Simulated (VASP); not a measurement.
Crystal: TlB.

```
CELL_PARAMETERS angstrom
0.00000 2.91228 2.91228
2.91228 0.00000 2.91228
2.91228 2.91228 0.00000
ATOMIC_POSITIONS crystal
Tl 0.75000 0.75000 0.75000
B 0.00000 0.00000 0.00000
```

The cell was built by a generator and needn't be a form met in nature.

```yaml
Program: VASP 6.6.1
Task: relaxation of cell and atoms
Functional: r2SCAN
Dispersion: D3(BJ)
Potentials_or_basis: VASP PAW PBE potentials, release 64 (Tl_d, B)
Cutoff: 600 eV
k_mesh: 8 × 8 × 8
Occupations: gaussian, width 0.05 eV
Spin: no spin polarisation
```

At the start: pressure -8.4 GPa; volume 24.70 Å³/atom.

Problem. Where does the relaxation end?

Solution. Over 4 steps the energy falls by 154.2 meV/atom and the volume is 19.88 Å³/atom (-19.5 %); space group F-43m (No. 216, to 0.05 Å).

Step by step:
```tsv
step	energy change (eV)	largest force (eV/Å)	pressure (GPa)	volume (Å³)
1	0.0000	0.0000	-8.38	49.40
2	-0.3044	0.0000	-1.31	40.72
3	-0.3083	0.0000	-0.24	39.93
4	-0.3084	0.0000	0.00	39.75
```

Final structure:
```
CELL_PARAMETERS angstrom
0.00000 2.70876 2.70876
2.70876 0.00000 2.70876
2.70876 2.70876 0.00000
ATOMIC_POSITIONS crystal
Tl 0.75000 0.75000 0.75000
B 0.00000 0.00000 0.00000
```

Caveat: the volume moved by over 15 % at a fixed basis, so the end points are rough; the PAW data sets were made with another functional, which shifts forces and pressure a little; pairwise dispersion overbinds metals, which lowers pressure and volume.

Timing: the r2SCAN+D3(BJ) cell relaxation behind this (2 atoms in its input) took 3.8 min of wall time on one MPI rank of Intel Xeon Platinum 8375C (Ice Lake). Command: `mpirun -np 1 vasp_std > vasp.out`. The host was shared, so the time is rough.
